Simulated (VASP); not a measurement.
# Hf2Pd5 (a cell with a defect) in VASP: a series of runs

One crystal, Hf2Pd5 (a cell with a defect), is run at these levels: PBE; tasks: single point.

Program: VASP 6.6.1. These are calculated values, not measurements. Logs are shortened: lines on timing, memory, paths and dates and some standing lists are left out, and cuts for length are marked.

## 1. The structure

The cell holds a defect, 7 atoms: a = 7.515 Å, b = 4.010 Å, c = 4.795 Å, α = 64.87°, β = 101.46°, γ = 106.00°.

The cell was built by a generator and needn't be a form met in nature.

## 2. Single point, PBE

Contents of INCAR:

```
PREC = Accurate ; ENCUT = 520
EDIFF = 1E-6 ; ISMEAR = -1
SIGMA = 0.05 ; LREAL = F
LASPH = T ; NELM = 100
ALGO = Normal ; ISIF = 2
LWAVE = F ; LCHARG = F
GGA = PE ; ISYM = 0
NBANDS = 44
```

Contents of KPOINTS:

```
Automatic mesh
0
Gamma
  2 4 4
  0.5 0.5 0.5
```

Contents of POSCAR:

```
Hf2Pd5
1.0
   -2.0384160000      6.0823810000      3.9151130000
    4.0094850000     -0.0086870000     -0.0203230000
    2.0210430000      1.9888220000     -3.8666080000
Hf Pd
2 5
Direct
    0.9686649391      0.0255315343      0.9611506567
    0.5259830218      0.0371563611      0.4702118336
    0.3637240209      0.2964177310      0.7749762958
    0.8571797572      0.2353610801      0.3468700130
    0.1134416475      0.7567773474      0.5881581176
    0.6340528870      0.7416685752      0.1148592695
    0.7353945692      0.4936705188      0.7880250524
```

Potentials or basis: VASP PAW PBE potentials, release 64 (Hf_pv, Pd).

On the command line:

```bash
> cat potpaw_PBE.64/Hf_pv/POTCAR potpaw_PBE.64/Pd/POTCAR > POTCAR
> mpirun -np 1 vasp_std > vasp.out
```

OUTCAR:

```text
PREC = Accurate
   ENCUT = 520
   EDIFF = 1E-6
   ISMEAR = -1
   LREAL = F
   LASPH = T
   NELM = 100
   ISIF = 2
   GGA = PE
   ISYM = 0

 ion  position               nearest neighbor table
   1  0.969  0.026  0.961-   6 2.57   4 2.68   7 2.68   7 2.68   4 2.72   5 2.75   5 2.82   4 2.89
                             5 2.93   3 3.04   2 3.67
   2  0.526  0.037  0.470-   4 2.50   6 2.60   3 2.72   3 2.73   7 2.77   6 2.79   7 2.82   6 2.84
                             5 3.07   3 3.13   7 3.45   1 3.67
   3  0.364  0.296  0.775-   7 2.68   2 2.72   2 2.73   5 2.75   5 2.78   6 3.02   1 3.04   2 3.13
                             6 3.13
   4  0.857  0.235  0.347-   2 2.50   7 2.51   1 2.68   6 2.70   6 2.72   1 2.72   5 2.83   7 2.84
                             1 2.89   5 2.89   7 3.09
   5  0.113  0.757  0.588-   1 2.75   3 2.75   3 2.78   1 2.82   4 2.83   4 2.89   1 2.93   7 2.95
                             2 3.07
   6  0.634  0.742  0.115-   7 2.50   1 2.57   2 2.60   4 2.70   7 2.71   4 2.72   2 2.79   2 2.84
                             7 2.95   3 3.02   3 3.13
   7  0.735  0.494  0.788-   6 2.50   4 2.51   1 2.68   3 2.68   1 2.68   6 2.71   2 2.77   2 2.82
                             4 2.84   5 2.95   6 2.95   4 3.09   2 3.45

IMPORTANT INFORMATION: All symmetrisations will be switched off!
NOSYMM: (Re-)initialisation of all symmetry stuff for point group C_1.

----------------------------------------------------------------------------------------

                                     Primitive cell

  volume of cell :     125.1836

  direct lattice vectors                    reciprocal lattice vectors
    -2.038416000  6.082381000  3.915113000     0.000591196  0.123514886  0.063839922
     4.009485000 -0.008687000 -0.020323000     0.250069944 -0.000246487  0.130582643
     2.021043000  1.988822000 -3.866608000    -0.000715762  0.125065624 -0.194670192

  length of vectors
     7.515225094  4.009545916  4.794860288     0.139038887  0.282111440  0.231383678

  position of ions in fractional coordinates (direct lattice)
     0.968664939  0.025531534  0.961150657
     0.525983022  0.037156361  0.470211834
     0.363724021  0.296417731  0.774976296
     0.857179757  0.235361080  0.346870013
     0.113441647  0.756777347  0.588158118
     0.634052887  0.741668575  0.114859270
     0.735394569  0.493670519  0.788025052

  ion indices of the primitive-cell ions
   primitive index   ion index
                 1           1
                 2           2
                 3           3
                 4           4
                 5           5
                 6           6
                 7           7

----------------------------------------------------------------------------------------

 KPOINTS: Automatic mesh

Automatic generation of k-mesh.
 Grid dimensions read from file:
 generate k-points for:    2    4    4

 Generating k-lattice:

  Cartesian coordinates                     Fractional coordinates (reciprocal lattice)
     0.000295598  0.061757443  0.031919961     0.500000000  0.000000000 -0.000000000
     0.062517486 -0.000061622  0.032645661     0.000000000  0.250000000 -0.000000000
    -0.000178941  0.031266406 -0.048667548     0.000000000  0.000000000  0.250000000

  Length of vectors
     0.069519444  0.070527860  0.057845919

  Shift w.r.t. Gamma in fractional coordinates (k-lattice)
     0.500000000  0.500000000  0.500000000

 Subroutine IBZKPT returns following result:
 ===========================================

 Found     16 irreducible k-points:

 Following reciprocal coordinates:
            Coordinates               Weight
  0.250000  0.125000  0.125000      2.000000
 -0.250000  0.125000  0.125000      2.000000
  0.250000  0.375000  0.125000      2.000000
 -0.250000  0.375000  0.125000      2.000000
  0.250000 -0.375000  0.125000      2.000000
 -0.250000 -0.375000  0.125000      2.000000
[... 8 lines left out ...]
  0.250000 -0.125000  0.375000      2.000000
 -0.250000 -0.125000  0.375000      2.000000
   k-points           NKPTS =     16   k-points in BZ     NKDIM =     16   number of bands    NBANDS=     44
   number of dos      NEDOS =    301   number of ions     NIONS =      7
   total plane-waves  NPLWV =  60480
   dimension x,y,z NGX =    56 NGY =   30 NGZ =   36
   dimension x,y,z NGXF=   112 NGYF=   60 NGZF=   72
   ions per type =               2   5
   NGX,Y,Z   is equivalent  to a cutoff of  12.39, 12.44, 12.48 a.u.
   NGXF,Y,Z  is equivalent  to a cutoff of  24.78, 24.88, 24.96 a.u.
 SYSTEM =  unknown system
   PREC   = accura    normal or accurate (medium, high low for compatibility)
   ISTART =      0    job   : 0-new  1-cont  2-samecut
   ICHARG =      2    charge: 1-file 2-atom 10-const
   ISPIN  =      1    spin polarized calculation?
   LNONCOLLINEAR =      F non collinear calculations
   LSORBIT =      F    spin-orbit coupling
   LASPH  =      T    aspherical Exc in radial PAW
   ENCUT  =  520.0 eV  38.22 Ry    6.18 a.u.  13.97  7.46  8.92*2*pi/ulx,y,z
   NELM   =    100;   NELMIN=  2; NELMDL= -5     # of ELM steps
   EDIFF  = 0.1E-05   stopping-criterion for ELM
   LREAL  =      F    real-space projection
   EDIFFG = 0.1E-04   stopping-criterion for IOM
   NSW    =      0    number of steps for IOM
   IBRION =     -1    ionic relax: 0-MD 1-quasi-New 2-CG
   NFREE  =      0    steps in history (QN), initial steepest desc. (CG)
   ISIF   =      2    stress and relaxation
   ISYM   =      0    0-nonsym 1-usesym 2-fastsym
   POTIM  = 0.5000    time-step for ionic-motion
   TEBEG  =    0.0;   TEEND  =   0.0 temperature during run
   PSTRESS=    0.0 pullay stress
   NELECT =      70.0000    total number of electrons
   NUPDOWN=      -1.0000    fix difference up-down
   EMIN   =  10.00;   EMAX   =-10.00  energy-range for DOS
   EFERMI =   0.00;   METHOD = LEGACY
   ISMEAR =    -1;   SIGMA  =   0.05  broadening in eV -4-tet -1-fermi 0-gaus
   EFERMI_NEDOS =   21; number of points for ismear=-14 and -15
   IALGO  =     38    algorithm
   IMIX   =      4    mixing-type and parameters
     AMIX     =   0.40;   BMIX     =  1.00
     AMIX_MAG =   1.60;   BMIX_MAG =  1.00
  volume/ion in A,a.u.               =      17.88       120.68
  Fermi-wavevector in a.u.,A,eV,Ry     =   1.348730  2.548730 24.749992  1.819073
  Thomas-Fermi vector in A             =   2.476375
   LORBIT       =      0    0 simple, 1 ext, 2 COOP (PROOUT), +10 PAW based schemes
   GGA     = PE    functional components
   LHFCALC =     F    Hartree Fock is set to
   AEXX    =    0.0000 exact exchange contribution
   IVDW    =     0    specifies the selected vdW correction
   LEPSILON=     F    determine dielectric tensor
   LRPA    =     F    only Hartree local field effects (RPA)
 non-spin polarized calculation
  energy-cutoff  :      520.00
  volume of cell :      125.18
 maximum number of plane-waves:      3391
   NGX = 27   NGY = 15   NGZ = 17

 number of electron      70.0000003 magnetization

 Free energy of the ion-electron system (eV)
  ---------------------------------------------------
  ext. energy  EPLUGINS =         0.00000000
  ---------------------------------------------------
  free energy    TOTEN  =       -49.00620588 eV

  energy without entropy =      -48.97961302  energy(sigma->0) =      -48.99290945

 E-fermi :   7.7258     XC(G=0): -11.9700

 val. band max:        7.7150466224   @ k =  -0.2500  -0.1250   0.1250
 cond. band min:       7.7367980495   @ k =   0.2500  -0.3750   0.3750
 fundamental gap:      0.0217514271
 Fermi energy:         7.7257930666

 k-point     1 :       0.2500    0.1250    0.1250
  band No.  band energies     occupation
      1     -23.6564      2.00000
      2     -23.5987      2.00000
      3     -23.5874      2.00000
      4     -23.5389      2.00000
      5     -23.5282      2.00000
      6     -23.4291      2.00000
[... 36 lines left out ...]
     43      11.1417      0.00000
     44      11.5209      0.00000

 k-point     2 :      -0.2500    0.1250    0.1250
  band No.  band energies     occupation
      1     -23.6586      2.00000
      2     -23.5988      2.00000
      3     -23.5851      2.00000
      4     -23.5389      2.00000
      5     -23.5282      2.00000
      6     -23.4291      2.00000
[... 36 lines left out ...]
     43      11.2083      0.00000
     44      11.3477      0.00000

 k-point     3 :       0.2500    0.3750    0.1250
  band No.  band energies     occupation
      1     -23.6530      2.00000
      2     -23.6191      2.00000
      3     -23.5878      2.00000
      4     -23.5604      2.00000
      5     -23.5271      2.00000
      6     -23.4291      2.00000
[... 36 lines left out ...]
     43      10.6813      0.00000
     44      11.2606      0.00000

 k-point     4 :      -0.2500    0.3750    0.1250
  band No.  band energies     occupation
      1     -23.6545      2.00000
      2     -23.6192      2.00000
      3     -23.5862      2.00000
      4     -23.5604      2.00000
      5     -23.5271      2.00000
      6     -23.4291      2.00000
[... 506 lines left out ...]
     43      10.8519      0.00000
     44      10.9875      0.00000

 k-point    15 :       0.2500   -0.1250    0.3750
  band No.  band energies     occupation
      1     -23.6572      2.00000
      2     -23.5955      2.00000
      3     -23.5858      2.00000
      4     -23.5384      2.00000
      5     -23.5328      2.00000
      6     -23.4367      2.00000
[... 36 lines left out ...]
     43      10.9852      0.00000
     44      11.0396      0.00000

 k-point    16 :      -0.2500   -0.1250    0.3750
  band No.  band energies     occupation
      1     -23.6595      2.00000
      2     -23.5955      2.00000
      3     -23.5836      2.00000
      4     -23.5384      2.00000
      5     -23.5329      2.00000
      6     -23.4366      2.00000
[... 36 lines left out ...]
     43      10.7862      0.00000
     44      11.1029      0.00000

------------------------ aborting loop because EDIFF is reached ----------------------------------------

  FORCE on cell =-STRESS in cart. coord.  units (eV):
  Direction    XX          YY          ZZ          XY          YZ          ZX
  --------------------------------------------------------------------------------------
  -------------------------------------------------------------------------------------
  Total        7.5444312      5.7703792      8.3989679     -0.2954332      0.2233974     -0.6245465
  in kB       96.5583389     73.8529147    107.4952326     -3.7811390      2.8591796     -7.9933354
  external PRESSURE =      92.6354954 kB  Pullay stress =       0.0000000 kB

 VOLUME and BASIS-vectors are now :
 -----------------------------------------------------------------------------
  energy-cutoff  :      520.00
  volume of cell :      125.18
      direct lattice vectors                 reciprocal lattice vectors
    -2.038416000  6.082381000  3.915113000     0.000591196  0.123514886  0.063839922
     4.009485000 -0.008687000 -0.020323000     0.250069944 -0.000246487  0.130582643
     2.021043000  1.988822000 -3.866608000    -0.000715762  0.125065624 -0.194670192

 POSITION                                       TOTAL-FORCE (eV/Angst)
 -----------------------------------------------------------------------------------
      0.07035      7.80312      0.07552        -0.583253      2.197892      1.090086
      0.02712      4.13407      0.24040        -0.497550     -2.142865     -1.656780
      2.01332      3.75102     -1.57853        -0.060723      0.077560     -0.927131
     -0.10257      5.90151      2.00996         0.632202      2.933699     -0.318411
      3.99174      1.85316     -1.84542         0.208358     -0.012695      0.271153
      1.91338      4.07854      2.02320         1.488988     -1.745274     -1.600209
      2.07296      6.03590     -0.17786        -1.188023     -1.308318      3.141291
 -----------------------------------------------------------------------------------
    total drift:                                0.000082      0.000064      0.000372

  FREE ENERGIE OF THE ION-ELECTRON SYSTEM (eV)
  ---------------------------------------------------
  free  energy   TOTEN  =       -49.0062058841 eV

  energy  without entropy=      -48.9796130212  energy(sigma->0) =      -48.99290945
```

It took 2 min on 1 thread of Intel Xeon Platinum 8375C at 2.90GHz (Ice Lake), shared host; peak memory 0.26 GiB.

Results:

| Quantity | Value |
| --- | --- |
| Free energy | -49.0062 eV |
| Pressure | 9.3 GPa |
| Largest force | 3.604 eV/Å |
| Band gap on the k mesh | none (metal or under the smearing width) |

Forces in eV/Å, atoms in the order of the input:
```
Hf  -0.583  2.198  1.090
Hf  -0.498 -2.143 -1.657
Pd  -0.061  0.078 -0.927
Pd   0.632  2.934 -0.318
Pd   0.208 -0.013  0.271
Pd   1.489 -1.745 -1.600
Pd  -1.188 -1.308  3.141
```

Levels at points of the mesh, in eV from the Fermi level:
| k point | band 33 | band 34 | band 35 | band 36 | band 37 | band 38 |
| --- | --- | --- | --- | --- | --- | --- |
| (0.25, 0.12, 0.12) | -1.25 | -0.59 | 0.23 | 0.69 | 1.14 | 1.28 |

Caveat: the k mesh is coarse (spacing up to 0.44 Å⁻¹), so the values aren't converged. Spin-orbit coupling is left out, which matters for the levels of Hf.

## 3. Single point, PBE

Contents of INCAR:

```
SYSTEM = Hf2Pd5
PREC = Accurate
ENCUT = 520
EDIFF = 1E-6
ISMEAR = -1
SIGMA = 0.05
LREAL = .FALSE.
LASPH = .TRUE.
NELM = 100
ALGO = Fast
ISIF = 2
LWAVE = .FALSE.
LCHARG = .FALSE.
GGA = PE
NBANDS = 44
ISYM = 0
```

KPOINTS is that of step 2.

Contents of POSCAR:

```
Hf2Pd5
1.0
   -2.0384160000      6.0823810000      3.9151130000
    4.0094850000     -0.0086870000     -0.0203230000
    2.0210430000      1.9888220000     -3.8666080000
Hf Pd
2 5
Direct
    0.9712530288      0.0373362361      0.9647516829
    0.5289857010      0.0359869024      0.4757434508
    0.3578417064      0.3067157291      0.7523447768
    0.8693079701      0.2581258634      0.3447267069
    0.1143519886      0.7740451065      0.5860126080
    0.6319355305      0.7234481955      0.1145798521
    0.7462920800      0.4974201516      0.7578522970
```

Potentials or basis: VASP PAW PBE potentials, release 64 (Hf_pv, Pd).

On the command line:

```bash
> cat potpaw_PBE.64/Hf_pv/POTCAR potpaw_PBE.64/Pd/POTCAR > POTCAR
> mpirun -np 1 vasp_std > vasp.out
```

Wall time 2.7 min (1 thread of Intel Xeon Platinum 8375C at 2.90GHz (Ice Lake), shared host); peak memory 0.26 GiB.

The run converged. Its results:

| Quantity | Value |
| --- | --- |
| Free energy | -49.3523 eV |
| Pressure | 7.6 GPa |
| Largest force | 2.507 eV/Å |
| Band gap on the k mesh | none (metal or under the smearing width) |

Forces on the atoms (eV/Å):
```
Hf  -0.947  2.051  1.086
Hf  -0.935 -1.984 -1.163
Pd   0.068  0.795 -0.797
Pd   0.263  1.629 -0.121
Pd  -0.025  0.074  0.375
Pd   1.811 -1.586 -0.594
Pd  -0.234 -0.980  1.214
```

Stress tensor (GPa, compression positive):
```
 9.16 -1.31  0.06
-1.31  5.47  0.17
 0.06  0.17  8.21
```

Levels at points of the mesh, in eV from the Fermi level:
```tsv
k point	band 33	band 34	band 35	band 36	band 37	band 38
(0.25, 0.12, 0.12)	-1.17	-0.50	0.26	0.70	1.18	1.36
```

Caveat: the k mesh is coarse (spacing up to 0.44 Å⁻¹), so the values aren't converged. The run has no spin-orbit coupling, so splittings on Hf are missing.

(Part 1 of 2 ends here.)
